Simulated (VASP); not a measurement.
Band gaps of ZrS2 (space group P-3m1) from VASP (PAW), without and with spin-orbit coupling. Semilocal levels are at their own relaxed cell, hybrids and mBJ at PBE's; 0.00 means no gap at that level.

The cell of the LDA run:

Space group P-3m1 (No. 164); a = b = 3.5998 Å, c = 5.6432 Å, α = β = 90.00°, γ = 120.00°

```json
[
 {"atom": "Zr", "site": "1a", "symmetry": "-3m.", "x": "0.0000", "y": "0.0000", "z": "0.0000"},
 {"atom": "S", "site": "2d", "symmetry": "3m.", "x": "0.3333", "y": "0.6667", "z": "0.2571"}
]
```

```tsv
level	gap without SOC (eV)	gap with SOC (eV)	shift (eV)
LDA	0.46	(withheld)	(withheld)
```

### Question
What belongs in the gaps?

### Answer

- LDA, gap with SOC (eV): 0.44
- LDA, shift (eV): -0.02

Only levels that ran to the end are used. Left out are those held back, those with too coarse a band path, GW runs whose mesh misses a band edge, hybrids' fits of cells that aren't cubic and levels without matching references; a question may draw on a part of the rest.

The structure comes from a computed database's ZrS2 entry (P-3m1); how it stands against other phases isn't given here. It was relaxed first, which changed the volume by -11 %. Symmetry was kept, so distortions that lower it aren't found.
